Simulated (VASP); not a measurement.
A cell of BaF2 (fluorite) near equilibrium:

```
BaF2
1.0
    0.00000     3.14151     3.14151
    3.14151     0.00000     3.14151
    3.14151     3.14151     0.00000
Ba F
1 2
Cartesian
  3.14151   6.28301   3.14151
  1.57075   1.57075   1.57075
  4.71226   4.71226   4.71226
```

Computed with PBE GGA, VASP's PBE PAW potentials (set 64) (plane waves; VASP).

Unless said otherwise, spin-orbit coupling is left out, though it shifts the bands of the heavy elements here.

```csv
run,ΔE (meV/atom),σxx,σyy,σzz,"largest shear component, with its sign (GPa)",largest force (eV/Å),gap (eV)
as it is,0.0,-0.08,-0.08,-0.08,0.00,0.000,6.59
after one change,4.5,0.04,0.04,0.05,0.62,0.274,6.57
```
Stress is in GPa, positive when the cell is compressed; gaps are those on the k-mesh, and 0.00 means metallic.

### Question
Which change was made?
A. uniaxial strain of +1.0 % along y
B. shear strain γ_xz = +4.0 %
C. isotropic strain of -1.0 %
D. atom 3 (F) moved by 0.100 Å along z

### Answer
D, atom 3 (F) moved by 0.100 Å along z

The compound is BaF2 in the fluorite structure.
